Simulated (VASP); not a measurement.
Method: MS2 meta-GGA, VASP's PBE PAW potentials (set 64) (plane waves; VASP).

Input for VASP

**POSCAR**
```
TlBr
1
    3.9643088748     0.0000000000     0.0000000000
    0.0000000000     3.9643088748     0.0000000000
    0.0000000000     0.0000000000     3.9643088748
Tl Br
1 1
Direct
  0.0000000000   0.0000000000   0.0000000000
  0.5000000000   0.5000000000   0.5000000000
```

**INCAR**
```
# general
SYSTEM =TlBr
PREC   =Accurate
ENCUT  =520   # plane-wave cut-off (eV)
LREAL  =.FALSE.   # projection in real space or not
LASPH  =.TRUE.

# electronic loop
EDIFF  =1E-7   # SCF stop (eV)
NELM   =100   # most electronic steps
ALGO   =Normal   # blocked Davidson
LMAXMIX=4
LMIXTAU=.TRUE.

# smearing
ISMEAR =0   # Gaussian
SIGMA  =0.05   # width (eV)

# functional
METAGGA=MS2

# ions
ISIF   =2   # forces and stress, cell fixed

# output
LWAVE  =.FALSE.
LCHARG =.FALSE.
```

**KPOINTS**
```
Regular mesh
0
gamma
  7 7 7
0 0 0
```

POTCAR, in this order: Tl_d Br (PBE.64 set). Program: vasp_std.

**Question.** Estimate the energy per atom (σ→0).

**Answer.** 
```yaml
energy per atom (σ→0): 6.618 eV/atom
```

### OSZICAR
```
...
DAV:  14     0.132356891407E+02   -0.43923E-03   -0.18790E-04   614   0.113E-01    0.287E-02
DAV:  15     0.132356447605E+02   -0.44380E-04   -0.41277E-05   566   0.632E-02    0.145E-02
DAV:  16     0.132353304474E+02   -0.31431E-03   -0.92684E-05   560   0.114E-01    0.723E-03
DAV:  17     0.132353274476E+02   -0.29998E-05   -0.87829E-07   650   0.726E-03    0.769E-03
DAV:  18     0.132353266436E+02   -0.80408E-06   -0.99024E-08   418   0.371E-03    0.818E-03
DAV:  19     0.132353164895E+02   -0.10154E-04   -0.40200E-06   566   0.212E-02    0.415E-03
DAV:  20     0.132353164753E+02   -0.14169E-07   -0.15792E-07   584   0.417E-03
   1 F= 0.13235316E+02 E0= 0.13235316E+02  d E =-.151935E-10
```

The compound is TlBr in the CsCl type structure. It was relaxed first. VASP counts the energy from the reference atoms of the PBE potentials, not from free atoms under MS2, so the positive sign doesn't mean that the crystal is unbound.
